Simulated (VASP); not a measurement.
VASP runs on SnO (space group P4/nmm) share one base input (PBE GGA, plane waves, VASP's PBE PAW potentials (set 64)) and change the settings named in each case.

INCAR:
```
ALGO=Normal
EDIFF=1E-6
ENCUT=400
GGA=PE
ISIF=2
ISMEAR=-1
LASPH=.TRUE.
LCHARG=.FALSE.
LMAXMIX=4
LREAL=.FALSE.
LWAVE=.FALSE.
NELM=100
PREC=Accurate
SIGMA=0.02
SYSTEM=SnO
```

POSCAR:
```
SnO
1
    3.7912600000     0.0000000000     0.0000000000
    0.0000000000     3.7912600000     0.0000000000
    0.0000000000     0.0000000000     4.8288680000
Sn O
2 2
Direct
  0.5000000000   0.0000000000   0.7620000000
  0.0000000000   0.5000000000   0.2380000000
  0.5000000000   0.5000000000   0.0000000000
  0.0000000000   0.0000000000   0.0000000000
```

### KPOINTS
```
Automatic mesh
0
Gamma
7 7 6
0 0 0
```

POTCAR, in this order: Sn_d O (PBE.64 set). Program: vasp_std.

```csv
change,E(σ→0) (eV/atom),pressure (GPa),largest force (eV/Å),−TS (eV)
base run,-5.6723,2.59,0.567,0.0000
"GGA removed, POTCAR Sn_d O (LDA.64 set)",-6.4387,-4.44,0.021,0.0000
"GGA_COMPAT = .FALSE., LNONCOLLINEAR = .TRUE., LSORBIT = .TRUE., MAGMOM = 0.0 0.0 0.0 0.0 0.0 0.0 0.0 0.0 0.0 0.0 0.0 0.0, program vasp_ncl",-5.6914,(withheld),(withheld),0.0000
KPOINTS 6×6×5 Γ-centred mesh,-5.6720,2.53,0.586,-0.0005
```

**Question.** Complete the blanks.

**Answer.** 
- GGA_COMPAT = .FALSE., LNONCOLLINEAR = .TRUE., LSORBIT = .TRUE., MAGMOM = 0.0 0.0 0.0 0.0 0.0 0.0 0.0 0.0 0.0 0.0 0.0 0.0, program vasp_ncl, pressure (GPa): 2.56
- GGA_COMPAT = .FALSE., LNONCOLLINEAR = .TRUE., LSORBIT = .TRUE., MAGMOM = 0.0 0.0 0.0 0.0 0.0 0.0 0.0 0.0 0.0 0.0 0.0 0.0, program vasp_ncl, largest force (eV/Å): 0.569

Energies of different potentials or functionals have different zeros.  Unless said otherwise, spin-orbit coupling is left out, though it shifts the bands of the heavy elements here. At 400 eV the pressure can carry a Pulay error.

Left out are runs that ran out of time, are held back, or changed the cell or the kind of run, fixed moments of cells without a moment, rows past the twelfth, gaps on odd meshes, pressures of charged cells and columns that move by less than the noise.

The structure is a typed SnO crystal (P4/nmm). The cell was not relaxed at this level, forces remain on its atoms, its lattice was scaled by up to 2.5 %.
